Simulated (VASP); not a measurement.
Computed with PBE GGA, VASP's PBE PAW potentials (set 64) (plane waves; VASP).

VASP ran on this input.

INCAR:
```
SYSTEM = PtAs2
PREC = Accurate
ENCUT = 210
EDIFF = 1E-6
NELM = 100
ALGO = Normal
LREAL = .FALSE.
LASPH = .TRUE.
ISMEAR = -1
SIGMA = 0.5
GGA = PE
LMAXMIX = 6
LWAVE = .FALSE.
LCHARG = .FALSE.
ISIF = 2
```

**KPOINTS**
```
Automatic mesh
0
Gamma
8 8 8
0.5 0.5 0.5
```

### POSCAR
```
PtAs2
1
    6.0183570000     0.0000000000     0.0000000000
    0.0000000000     6.0183570000     0.0000000000
    0.0000000000     0.0000000000     6.0183570000
As Pt
8 4
Direct
  0.6170000000   0.8830000000   0.1170000000
  0.1170000000   0.6170000000   0.8830000000
  0.6170000000   0.6170000000   0.6170000000
  0.3830000000   0.3830000000   0.3830000000
  0.8830000000   0.1170000000   0.6170000000
  0.8830000000   0.3830000000   0.1170000000
  0.1170000000   0.8830000000   0.3830000000
  0.3830000000   0.1170000000   0.8830000000
  0.0000000000   0.5000000000   0.5000000000
  0.5000000000   0.0000000000   0.5000000000
  0.0000000000   0.0000000000   0.0000000000
  0.5000000000   0.5000000000   0.0000000000
```

POTCAR, in this order: As Pt (PBE.64 set). Program: vasp_std.

**Question.** Predict the energy per atom (σ→0).

**Answer.** 
The energy per atom (σ→0) is -5.616 eV/atom.

File OSZICAR:
```
...
DAV:   8    -0.689303547458E+02    0.74180E-01   -0.34085E-01  2672   0.204E+00    0.126E+00
DAV:   9    -0.689092936533E+02    0.21061E-01   -0.67084E-02  2656   0.147E+00    0.288E-01
DAV:  10    -0.689100045671E+02   -0.71091E-03   -0.65776E-03  2640   0.299E-01    0.902E-02
DAV:  11    -0.689100842528E+02   -0.79686E-04   -0.72762E-04  2776   0.126E-01    0.305E-02
DAV:  12    -0.689100619255E+02    0.22327E-04   -0.16350E-04  2656   0.646E-02    0.724E-03
DAV:  13    -0.689100633724E+02   -0.14469E-05   -0.20743E-05  2608   0.128E-02    0.220E-03
DAV:  14    -0.689100638459E+02   -0.47345E-06   -0.60967E-06  1624   0.380E-03
   1 F= -.68910064E+02 E0= -.67390402E+02  d E =-.303932E+01
```

The structure is a typed PtAs2 crystal. The cell was not relaxed at this level. The run is one of a series of settings (ENCUT = 210, ISMEAR = -1, SIGMA = 0.5, KPOINTS 8×8×8 Γ-centred mesh shifted by (0.5, 0.5, 0.5) against the base run), some of them coarse on purpose. This one is coarse: Fermi–Dirac smearing of 0.5 eV is too wide for a crystal with a small gap. It partly fills the conduction bands (entropy term -3.04 eV per cell), so the σ→0 energy is not a converged ground-state energy.
